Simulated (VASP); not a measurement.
**AlPO$_{4}$ (space group I-4): computed properties**

Calculation: LDA (Ceperley-Alder, Perdew-Zunger), VASP's LDA PAW potentials (set 64) (plane waves; VASP 6.6.1).

space group: I-4 (82)
cell: a = b = 5.0088 Å, c = 7.3612 Å, α = β = γ = 90.00°
volume per atom: 15.39 Å³/atom
band gap (over mesh and band path): 5.66 eV
smallest direct gap (over mesh and band path): 5.66 eV
band-edge character: direct, Γ to Γ
density: 2.19 g/cm³
mean ε∞ (independent particles): 2.27

AlO4P is modelled in the tetragonal space group I-4 (No. 82), Pearson symbol tI12. Cell: a = b = 5.009 Å, c = 7.361 Å, α = β = γ = 90.00°. Al on 2a has 4 O at 1.728 Å (tetrahedral). P on 2c is coordinated by 4 O at 1.520 Å (tetrahedral). O on 8g has 1 P at 1.520 Å and 1 Al at 1.728 Å (bent). (Neighbours: up to the widest gap in distance over summed covalent radii, below 1.35, at either atom; cation-cation and far metal-metal contacts left out.)
(The calculation used a cell of 6 atoms; values per cell refer to that cell.)

The structure comes from a computed database's AlPO4 entry (I-4); how it stands against other phases isn't given here. It was relaxed first. Symmetry was kept, so distortions that lower it aren't found.
